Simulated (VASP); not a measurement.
A run of VASP 6.6.1:

The input POSCAR:

```
SnGeTe3
1.0
    3.7279230000      2.1523170000      6.8098700000
   -3.7279230000      2.1523170000      6.8098700000
    0.0000000000     -4.3046350000      6.8098700000
Sn Ge Te
2 2 6
Direct
    0.7034080000      0.7034080000      0.7034080000
    0.2034080000      0.2034080000      0.2034080000
    0.5173760000      0.5173760000      0.5173760000
    0.0173760000      0.0173760000      0.0173760000
    0.1189850000      0.7861180000      0.4049350000
    0.4049350000      0.1189850000      0.7861180000
    0.7861180000      0.4049350000      0.1189850000
    0.2861180000      0.6189850000      0.9049350000
    0.9049350000      0.2861180000      0.6189850000
    0.6189850000      0.9049350000      0.2861180000
```

INCAR.step1

```
SYSTEM = SnGeTe3
PREC = Accurate
ENCUT = 520
EDIFF = 1E-6
ISMEAR = 0
SIGMA = 0.1
LREAL = .FALSE.
LASPH = .TRUE.
NELM = 80
ALGO = Fast
ISIF = 2
LWAVE = .FALSE.
LCHARG = .TRUE.
GGA = PE
KPAR = 8
```

File KPOINTS.step1:

```
regular mesh
0
G
  6 6 6
  0 0 0
```

File INCAR.step2:

```
SYSTEM = SnGeTe3
PREC = Accurate
ENCUT = 520
EDIFF = 1E-6
ISMEAR = -5
SIGMA = 0.1
LREAL = .FALSE.
LASPH = .TRUE.
NELM = 80
ALGO = Fast
ISIF = 2
LWAVE = .FALSE.
LCHARG = .FALSE.
GGA = PE
LORBIT = 11
KPAR = 8
NEDOS = 2001
ICHARG = 11
```

The input KPOINTS.step2:

```
regular mesh
0
G
  9 9 9
  0 0 0
```

Potentials or basis: VASP PAW PBE potentials, release 64 (Sn_d, Ge_d, Te).

Run with:

```bash
$ cat potpaw_PBE.64/Sn_d/POTCAR potpaw_PBE.64/Ge_d/POTCAR potpaw_PBE.64/Te/POTCAR > POTCAR
$ cp INCAR.step1 INCAR
$ cp KPOINTS.step1 KPOINTS
$ mpirun -np 8 vasp_std > vasp.out
$ cp INCAR.step2 INCAR
$ cp KPOINTS.step2 KPOINTS
$ mpirun -np 8 vasp_std > vasp.out
```

Hardware: 8 MPI ranks on Intel(R) Xeon(R) Platinum 8559C (Emerald Rapids), on a shared host.

**Question.** Estimate the wall time of this run.

**Answer.** It took 12 min on 8 MPI ranks on Intel(R) Xeon(R) Platinum 8559C (Emerald Rapids) (shared host), peak memory 1.4 GiB a rank. Counts: scf iterations 18, k points 85.
